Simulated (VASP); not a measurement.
Method: PBE GGA, VASP's PBE PAW potentials (set 64) (plane waves; VASP).

Input for VASP

**KPOINTS**
```
Regular mesh
0
gamma
  6 6 1
```

**POSCAR**
```
Ag slab of Cu/Ag
1
    5.1053110000     0.0000000000     0.0000000000
   -2.5526550000     4.4213290000     0.0000000000
    0.0000000000     0.0000000000    22.0840880000
Ag
12
Direct
  0.0000000000   0.0000000000   0.3396110000
  0.3333330000   0.0000000000   0.4465370000
  0.3333330000   0.3333330000   0.5534630000
  0.0000000000   0.0000000000   0.6603890000
  0.3333330000   0.6666670000   0.3396110000
  0.6666670000   0.6666670000   0.4465370000
  0.6666670000   0.0000000000   0.5534630000
  0.3333330000   0.6666670000   0.6603890000
  0.6666670000   0.3333330000   0.3396110000
  0.0000000000   0.3333330000   0.4465370000
  0.0000000000   0.6666670000   0.5534630000
  0.6666670000   0.3333330000   0.6603890000
```

**INCAR**
```
LWAVE = .FALSE.
ALGO = Normal
EDIFF = 1E-6   ! SCF stop (eV)
NELMIN = 4
SYSTEM = Ag slab of Cu/Ag
LASPH = .TRUE.   ! aspherical one-centre terms
ENCUT = 350   ! plane-wave cut-off (eV)
LREAL = Auto   ! projection in real space or not
LDIPOL = .TRUE.
NELM = 100   ! most electronic steps
IDIPOL = 3
PREC = Normal
SIGMA = 0.1
LORBIT = 11   ! lm-projected
LCHARG = .FALSE.
LVHAR = .TRUE.
LMAXMIX = 4   ! l cut-off of mixed one-centre charges
ISMEAR = 1
SYMPREC = 1E-4
DIPOL = 0.5 0.5 0.5
GGA = PE
```

POTCAR, in this order: Ag (PBE.64 set). Program: vasp_std. Read from the step before: WAVECAR.

The resulting files:

**OSZICAR**
```
       N       E                     dE             d eps       ncg     rms          rms(c)
DAV:   1    -0.305559766656E+02   -0.30556E+02   -0.10149E-07   696   0.111E-03    0.289E-04
DAV:   2    -0.305559766533E+02    0.12258E-07   -0.64158E-09   617   0.932E-04    0.194E-04
DAV:   3    -0.305559766527E+02    0.67485E-09   -0.16186E-09   609   0.144E-04    0.190E-04
DAV:   4    -0.305559766530E+02   -0.29468E-09   -0.68507E-10   602   0.597E-05
   1 F= -.30555977E+02 E0= -.30551795E+02  d E =-.125459E-01
```

OUTCAR:
```
------------------------ aborting loop because EDIFF is reached ----------------------------------------
  FORCE on cell =-STRESS in cart. coord.  units (eV):
  Direction    XX          YY          ZZ          XY          YZ          ZX
  --------------------------------------------------------------------------------------
  Total       -3.9782979     -3.9782979     -0.8573630     -0.0000004      0.0000000     -0.0000000
  in kB      -12.7865500    -12.7865499     -2.7556293     -0.0000014      0.0000000     -0.0000000
  external PRESSURE =      -9.4429098 kB  Pullay stress =       0.0000000 kB
  volume of cell :      498.49
      direct lattice vectors                 reciprocal lattice vectors
     5.105311000  0.000000000  0.000000000     0.195874453  0.113088147  0.000000000
    -2.552655000  4.421329000  0.000000000     0.000000000  0.226176337  0.000000000
     0.000000000  0.000000000 22.084088000     0.000000000  0.000000000  0.045281471
 POSITION                                       TOTAL-FORCE (eV/Angst)
 -----------------------------------------------------------------------------------
      0.00000      0.00000      7.50000        -0.000000     -0.000000      0.000279
      1.70177      0.00000      9.86136        -0.000000     -0.000000     -0.005103
      0.85088      1.47377     12.22273        -0.000000      0.000000      0.005103
      0.00000      0.00000     14.58409         0.000000     -0.000000     -0.000279
     -0.00000      2.94755      7.50000         0.000000     -0.000000      0.000279
      1.70177      2.94755      9.86136        -0.000000     -0.000000     -0.005103
      3.40354      0.00000     12.22273         0.000000      0.000000      0.005103
     -0.00000      2.94755     14.58409         0.000000     -0.000000     -0.000279
      2.55266      1.47377      7.50000        -0.000000     -0.000000      0.000279
     -0.85088      1.47377      9.86136        -0.000000      0.000000     -0.005103
     -1.70177      2.94755     12.22273        -0.000000      0.000000      0.005103
      2.55266      1.47377     14.58409         0.000000      0.000000     -0.000279
 -----------------------------------------------------------------------------------
    total drift:                                0.000000      0.000000      0.000000
  FREE ENERGIE OF THE ION-ELECTRON SYSTEM (eV)
  ---------------------------------------------------
  free  energy   TOTEN  =       -30.5559766530 eV

  energy  without entropy=      -30.5434307638  energy(sigma->0) =      -30.55179469

 total charge

# of ion       s       p       d       tot
------------------------------------------
    1        0.416   0.202   9.173   9.792
    2        0.404   0.268   9.164   9.835
    3        0.404   0.268   9.164   9.835
    4        0.416   0.202   9.173   9.792
    5        0.416   0.202   9.173   9.792
    6        0.404   0.268   9.164   9.835
    7        0.404   0.268   9.164   9.835
    8        0.416   0.202   9.173   9.792
    9        0.416   0.202   9.173   9.792
   10        0.404   0.268   9.164   9.835
   11        0.404   0.268   9.164   9.835
   12        0.416   0.202   9.173   9.792
--------------------------------------------------
tot          4.924   2.820 110.020 117.764
```
(Selected blocks of OUTCAR.)

The cell is a thin slab with vacuum, built from Ag (fcc) and strained in plane to fit the common cell of a Cu/Ag contact: neighbours are 2.95 Å apart within a layer and 2.91 Å between layers. Its energy and stress are therefore not those of an unstrained Ag slab.
